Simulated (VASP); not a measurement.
Here is the system:

```xyz
4
Lattice="1.2776 -2.2128 0.0000 1.2776 2.2128 0.0000 0.0000 0.0000 4.2254" Properties=species:S:1:pos:R:3 pbc="T T T"
B      1.2776    -0.7376     2.1137
B      1.2776     0.7376     0.0010
N      1.2776    -0.7376     3.6962
N      1.2776     0.7376     1.5835
```

Method: PBE GGA, VASP's PBE PAW potentials (set 64) (plane waves; VASP). Run with 600 eV cut-off, 18×18×8 Γ-centred mesh, Gaussian smearing of 0.050 eV, potentials B N.

Each row applies one change to this cell, which was relaxed at other settings and keeps the small stress of the first row; at a fixed cut-off the stress holds a Pulay part, so it need not integrate to ΔE exactly. The ions were relaxed at every strain, negative as well as positive. Stress is in GPa, positive when the cell is compressed; gaps are those on the k-mesh, and 0.00 means metallic.

```csv
change,ΔE (meV/atom),σxx,σyy,σzz,"largest shear component, with its sign (GPa)",gap (eV)
none,0.0,-0.30,-0.30,-0.30,0.00,5.21
isotropic strain of +0.5 % with the ions relaxed,1.4,-5.70,-5.70,-5.78,0.00,5.24
isotropic strain of -0.5 %,1.7,5.45,5.45,5.52,0.00,5.18
isotropic strain of +1.0 % with the ions relaxed,5.9,-10.80,-10.80,-10.91,0.00,5.27
isotropic strain of -1.0 % with the ions relaxed,6.6,11.53,11.53,11.72,0.00,5.15
isotropic strain of +1.5 % with the ions relaxed,13.2,-15.59,-15.59,-15.73,0.00,5.30
isotropic strain of -1.5 % with the ions relaxed,15.0,17.99,17.99,18.31,0.00,5.11
isotropic strain of +2.0 % with the ions relaxed,23.4,-20.10,-20.10,-20.24,0.00,5.32
isotropic strain of -2.0 % with the ions relaxed,26.9,24.82,24.82,25.31,0.00,5.08
isotropic strain of +2.5 % with the ions relaxed,36.2,-24.33,-24.33,-24.46,0.00,5.35
isotropic strain of -2.5 % with the ions relaxed,42.5,32.06,32.06,32.73,0.00,5.04
isotropic strain of +3.0 % with the ions relaxed,51.5,-28.31,-28.31,-28.40,0.00,5.37
isotropic strain of -3.0 % with the ions relaxed,61.9,39.72,39.72,40.61,0.00,5.01
```

Failed runs are left out, and for metals the shear rows, which the mesh's noise covers.

The compound is BN in the wurtzite structure, a metastable high-pressure form.
